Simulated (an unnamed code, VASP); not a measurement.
# NiO2 (1T-NiO2, 1 layer): VASP beside the unnamed code, part 2 of 2

Wanted: the spread between two codes on one cell, functional and k mesh. Of the first pair: The structure shown is the start of the unnamed-code relaxation below; VASP solves that cell, so the two are compared at the walk's first step.

VASP 6.6.1 and the unnamed code.

So far: Starting point; the unnamed code: relaxation, PBE; VASP: single point, PBE, start cell, pair 1.

**3. VASP: single point, PBE, start cell, pair 1 (continued)**

Level of this step: PBE, no spin polarisation; plane waves and PAW (O, Ni) (VASP).

Numbers of over 12 decimals in the logs are rounded to 6 here.

OUTCAR, selected parts (step 3):

```text
ion  position               nearest neighbor table
   1  0.667  0.333  0.441-   3 1.80   3 1.80   3 1.80
   2  0.333  0.667  0.559-   3 1.80   3 1.80   3 1.80
   3  0.000  0.000  0.500-   2 1.80   2 1.80   2 1.80   1 1.80   1 1.80   1 1.80

  LATTYP: Found a hexagonal cell.
 ALAT       =     2.5898480000
 C/A-ratio  =     6.5601606735

 Subroutine GETGRP returns: Found 12 space group operations
 (whereof 12 operations were pure point group operations)

The static configuration has the point symmetry D_3d.

 Found     19 irreducible k-points:

   k-points           NKPTS =     19   k-points in BZ     NKDIM =     19   number of bands    NBANDS=     17

   dimension x,y,z NGX =    20 NGY =   20 NGZ =  126
   dimension x,y,z NGXF=    40 NGYF=   40 NGZF=  252

   ENCUT  =  520.0 eV  38.22 Ry    6.18 a.u.   4.82  4.82 31.59*2*pi/ulx,y,z

   NELECT =      22.0000    total number of electrons

 k-points in reciprocal lattice and weights: Automatic mesh
   0.00000000  0.00000000  0.00000000       0.007
   0.08333333 -0.00000000  0.00000000       0.042
   0.16666667 -0.00000000  0.00000000       0.042
   0.25000000 -0.00000000  0.00000000       0.042
   0.33333333 -0.00000000  0.00000000       0.042
   0.41666667 -0.00000000  0.00000000       0.042
   0.50000000 -0.00000000  0.00000000       0.021
   0.08333333  0.08333333  0.00000000       0.042
   0.16666667  0.08333333  0.00000000       0.083
[...]
0.33333333  0.25000000  0.00000000       0.083
   0.33333333  0.33333333  0.00000000       0.014

 dipolmoment           0.000000      0.000000     -0.000002 electrons x Angstroem

 average (electrostatic) potential at core
       1 -79.9856       2 -79.9857       3 -97.3182

 E-fermi :  -4.0646

 k-point     1 :       0.0000    0.0000    0.0000
  band No.  band energies     occupation
    ...
      7      -7.2064      2.00000
      8      -6.5699      2.00000
      9      -5.5105      2.00000
     10      -5.5105      2.00000
     11      -5.2295      2.00000
     12      -2.0149      0.00000
     13      -2.0149      0.00000
     14       2.8369      0.00000
     15       3.1774      0.00000
     16       3.8291      0.00000
    ...

 k-point     2 :       0.0833   -0.0000    0.0000
  band No.  band energies     occupation
    ...
      7      -7.3871      2.00000
      8      -6.3654      2.00000
      9      -5.8382      2.00000
     10      -5.3851      2.00000
     11      -5.0511      2.00000
     12      -2.2963      0.00000
     13      -2.0777      0.00000
     14       3.0610      0.00000
     15       3.3745      0.00000
     16       4.0512      0.00000
    ...

 k-point     3 :       0.1667   -0.0000    0.0000
  band No.  band energies     occupation
    ...
      7      -7.7283      2.00000
      8      -6.1601      2.00000
      9      -5.9776      2.00000
     10      -5.2186      2.00000
     11      -4.9663      2.00000
     12      -2.9046      0.00000
     13      -2.2076      0.00000
     14       3.7023      0.00000
     15       3.9565      0.00000
     16       4.6958      0.00000
    ...

  Total        9.2017732      9.2017719      2.8690710      0.0000000      0.0000000      0.0000000
  in kB      149.3874802    149.3874589     46.5783365      0.0000000      0.0000000      0.0000000
  external PRESSURE =     115.1177585 kB  Pullay stress =       0.0000000 kB

  energy-cutoff  :      520.00
  volume of cell :       98.69
      direct lattice vectors                 reciprocal lattice vectors
     2.589848000  0.000000000  0.000000000     0.386123047  0.222928261  0.000000000
    -1.294924000  2.242874000  0.000000000     0.000000000  0.445856522  0.000000000
     0.000000000  0.000000000 16.989819000     0.000000000  0.000000000  0.058858779

 POSITION                                       TOTAL-FORCE (eV/Angst)
 -----------------------------------------------------------------------------------
      1.29492      0.74763      7.50000         0.000000     -0.000000     -1.467381
      0.00000      1.49525      9.48982        -0.000000      0.000000      1.467381
      0.00000      0.00000      8.49491         0.000000      0.000000      0.000000
 -----------------------------------------------------------------------------------
    total drift:                                0.000000     -0.000000     -0.000416

  FREE ENERGIE OF THE ION-ELECTRON SYSTEM (eV)
  ---------------------------------------------------
  free  energy   TOTEN  =       -16.7744700808 eV

  energy  without entropy=      -16.7744700733  energy(sigma->0) =      -16.77447008

 vacuum level on the upper side and lower side of the slab         3.376         3.376

 total charge
# of ion       s       p       d       tot
------------------------------------------
    1        1.599   3.395   0.000   4.994
    2        1.599   3.395   0.000   4.994
    3        0.595   1.047   8.380  10.022
--------------------------------------------------
tot          3.793   7.838   8.380  20.011

[... 3 further parts left out ...]
```

This run has no spin polarisation, so a moment on Ni, if there is one, isn't seen.

**4. Differences**

Known differences besides the potentials themselves: the data sets hold 30 valence electrons in the unnamed code (on its default PAW (the set named soft_2) files) and 22 in VASP; the cutoff is 420 eV in the unnamed code and 520 eV in VASP. Total energies have different zeros and are not compared.

Forces (eV/Å; atoms numbered as in POSCAR):

| atom | unnamed code x, y, z | VASP x, y, z |
| --- | --- | --- |
| O1 | 0.000, 0.000, -1.347 | 0.000, 0.000, -1.467 |
| O2 | 0.000, 0.000, 1.347 | 0.000, 0.000, 1.467 |
| Ni3 | 0.000, 0.000, 0.000 | 0.000, 0.000, 0.000 |

The forces differ by 57 meV/Å r.m.s., which is 8.2 % of the r.m.s. force of 0.692 eV/Å (both taken over all components). Where the cell holds vacuum, a pressure given here is an average over it and none of the material.

**5. The unnamed code: relaxation, PBE**

This run makes the geometry at which the two programs are then compared.

The structure compared here is the end of the unnamed-code relaxation.

This is the run of step 2 again, met here at its other cell.

**6. VASP: single point, PBE, cell relaxed in part, pair 2**

The same cell, functional, mesh and smearing now go to VASP, with its own data sets.

INCAR

```
SYSTEM = NiO2
PREC = Accurate
ENCUT = 600
EDIFF = 1E-06
NELM = 120
ISMEAR = -1
SIGMA = 0.05
LREAL = .FALSE.
ALGO = Normal
GGA = PE
NBANDS = 17
LASPH = .TRUE.
LORBIT = 11
LWAVE = .FALSE.
LCHARG = .FALSE.
ISIF = 2
LDIPOL = .TRUE.
IDIPOL = 3
DIPOL = 0.5 0.5 0.5
LVHAR = .TRUE.
GGA_COMPAT = .FALSE.
EFERMI = MIDGAP
NELMDL = -8
```

POSCAR

```
NiO2
1.0
    2.8204293558      0.0000000000      0.0000000000
   -1.4102146779      2.4425634717      0.0000000000
    0.0000000000      0.0000000000     16.9898192001
O Ni
2 1
Direct
    0.6666666667      0.3333333333      0.4445436349
    0.3333333333      0.6666666667      0.5554562806
    0.0000000000      0.0000000000      0.5000000845
```

KPOINTS

```
Automatic mesh
0
Gamma
12 12 1
0 0 0
```

Potentials, in the order of the species: O and Ni (PBE family, release 64).

Run with:

```console
> mpirun -np 1 vasp_std
```

Output:

```text
[... set-up lines as in an earlier step ...]
 entering main loop
       N       E                     dE             d eps       ncg     rms          rms(c)
DAV:   1     0.201613298230E+03    0.20161E+03   -0.10196E+04   646   0.124E+03
DAV:   2     0.432048781307E+01   -0.19729E+03   -0.18344E+03   853   0.279E+02
DAV:   3    -0.247744423414E+02   -0.29095E+02   -0.28776E+02   723   0.128E+02
DAV:   4    -0.254287660501E+02   -0.65432E+00   -0.65367E+00   846   0.233E+01
[...]
DAV:  22    -0.174749012655E+02   -0.55063E-05   -0.91725E-07   588   0.177E-02    0.123E-03
DAV:  23    -0.174749071427E+02   -0.58772E-05   -0.99698E-07   597   0.137E-02    0.460E-03
DAV:  24    -0.174749074435E+02   -0.30075E-06   -0.94255E-08   717   0.580E-03
   1 F= -.17474907E+02 E0= -.17474907E+02  d E =-.698586E-06
```

OUTCAR, selected parts (step 6):

```text
  Total        0.1405898      0.1405898      0.0512271      0.0000000      0.0000000      0.0000000
  in kB        1.9244847      1.9244847      0.7012302      0.0000000      0.0000000      0.0000000
  external PRESSURE =       1.5167332 kB  Pullay stress =       0.0000000 kB

 POSITION                                       TOTAL-FORCE (eV/Angst)
 -----------------------------------------------------------------------------------
      1.41021      0.81419      7.55272         0.000000     -0.000000     -0.062763
     -0.00000      1.62838      9.43710        -0.000000      0.000000      0.062763
      0.00000      0.00000      8.49491        -0.000000      0.000000      0.000000
 -----------------------------------------------------------------------------------
    total drift:                               -0.000000     -0.000000      0.001687

  FREE ENERGIE OF THE ION-ELECTRON SYSTEM (eV)
  ---------------------------------------------------
  free  energy   TOTEN  =       -17.4749074435 eV

  energy  without entropy=      -17.4749067449  energy(sigma->0) =      -17.47490709

[... 1 part as in an earlier step ...]

[... 2 further parts left out ...]
[key lines of the parts left out:]
E-fermi :  -4.6608
```

**7. Comparison**

What differs besides the data sets and the points named for the pairs above, as far as they apply: the data sets hold 30 valence electrons in the unnamed code (on its default PAW (the set named soft_2) files) and 22 in VASP; the cutoff is 420 eV in the unnamed code and 600 eV in VASP; the unnamed code's pressure holds a Pulay correction, VASP's none. Total energies have different zeros and are not compared.

Compared:

| quantity | unnamed code | VASP | difference |
| --- | --- | --- | --- |
| pressure (GPa) | 0.01 | 0.15 | -0.14 |
| gap on the k mesh (eV) | 1.302 | 1.283 | +0.019 |

Forces (eV/Å; atoms numbered as in POSCAR):

| atom | unnamed code x, y, z | VASP x, y, z |
| --- | --- | --- |
| O1 | 0.000, 0.000, -0.002 | 0.000, 0.000, -0.063 |
| O2 | 0.000, 0.000, 0.002 | 0.000, 0.000, 0.063 |
| Ni3 | 0.000, 0.000, 0.000 | 0.000, 0.000, 0.000 |

The forces differ by 29 meV/Å r.m.s., where the r.m.s. force is 0.001 eV/Å in the unnamed code and 0.030 eV/Å in VASP: the atoms lie near their places of rest in the unnamed code, so a percentage would say little (all taken over all components). A gap on the mesh is an upper bound, since the band edges may lie between its points. Where the cell holds vacuum, a pressure given here is an average over it and none of the material.

**8. Outcome**

| Quantity | Value |
| --- | --- |
| r.m.s. force difference (single point, PBE, start cell, pair 1) | 8.2 % of the r.m.s. force |
| r.m.s. force difference (single point, PBE, cell relaxed in part, pair 2) | 29 meV/Å |

**Reading.** The r.m.s. force difference is 8.2 % of the r.m.s. force (single point, PBE, start cell, pair 1), beyond the 3 % picked in this series as the mark of a large difference. The data sets hold unlike numbers of valence electrons (30 in the unnamed code and 22 in VASP), so part of the differences may come from the potentials. What causes the difference of the single point, PBE, start cell, pair 1 pair stays open here. What causes the difference of the single point, PBE, cell relaxed in part, pair 2 pair stays open here. Such differences can come from data sets, numerical settings and the points named under the comparisons, not from the functional's error against experiment.

[Lines on the potential files, build, host, timing and source positions are cut from VASP's logs without a mark.]

[Logs are printed without paths, hosts, clocks, repeated set-up lines and the standing remarks that a program may print on its own settings, such as how far it seeks lower states.]

[Hosts, paths, dates, database ids (printed as entryN), source tags and the programs' standing remarks are cut or masked in the printed files.]

[VASP runs that did not converge can be left out without a line of their own.]
